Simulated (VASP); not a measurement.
Level of theory: PBEsol GGA, VASP's PBE PAW potentials (set 64) (plane waves; VASP 6.6.1).

The input files of a VASP run:

File POSCAR:
```
Sr
1
    0.0000000000     2.3890182724     2.3890182724
    2.3890182724     0.0000000000     2.3890182724
    2.3890182724     2.3890182724     0.0000000000
Sr
1
Direct
  1.0000000000   1.0000000000   1.0000000000
```

INCAR:
```
SYSTEM = Sr
PREC = Accurate; ENCUT = 500; LREAL = .False.
LASPH = .True.
EDIFF = 1E-6; NELM = 100; ALGO = Normal
LMAXMIX = 4
ISMEAR = 1; SIGMA = 0.1
GGA = PS
IBRION = 2; NSW = 40; ISIF = 3
EDIFFG = -0.02; PSTRESS = 300
LWAVE = .False.; LCHARG = .False.
```

### KPOINTS
```
kpoints
0
G
  13 13 13
```

POTCAR, in this order: Sr_sv (PBE.64 set). Program: vasp_std.

Energy and stress use the plane-wave basis of the starting cell.

Problem. What does the run give for the energy per atom (σ→0), volume per atom, band gap (on the k-mesh)?

Solution. 
The energy per atom (σ→0) is -0.214 eV/atom, the band gap (on the k-mesh) is none (metal, semimetal or under 0.01 eV) and the volume per atom is 23.46 Å³/atom.

OSZICAR:
```
...
DAV:   3    -0.164047625667E+00    0.16446E+00   -0.71110E-01  2134   0.547E+00    0.313E+00
DAV:   4    -0.196336101628E+00   -0.32288E-01   -0.33818E-02  2371   0.132E+00    0.171E+00
DAV:   5    -0.213971270436E+00   -0.17635E-01   -0.74077E-02  2192   0.190E+00    0.600E-01
DAV:   6    -0.214084964487E+00   -0.11369E-03   -0.13368E-03  2249   0.222E-01    0.105E-01
DAV:   7    -0.214076271207E+00    0.86933E-05   -0.13138E-04  2183   0.123E-01    0.313E-02
DAV:   8    -0.214073828474E+00    0.24427E-05   -0.30554E-06  1605   0.192E-02    0.181E-02
DAV:   9    -0.214073245842E+00    0.58263E-06   -0.32614E-06  1817   0.143E-02
   3 F= 0.41790104E+01 E0= 0.41790024E+01  d E =-.127235E+00
```

The crystal is elemental Sr in the fcc structure. This run relaxes it under an external pressure of 30 GPa, where fcc is a hypothetical phase: real Sr leaves it at much lower pressure. F and E0 in the last line of OSZICAR include the pressure–volume term; the energy per atom given above doesn't. Symmetry was kept, so distortions that lower it aren't found.
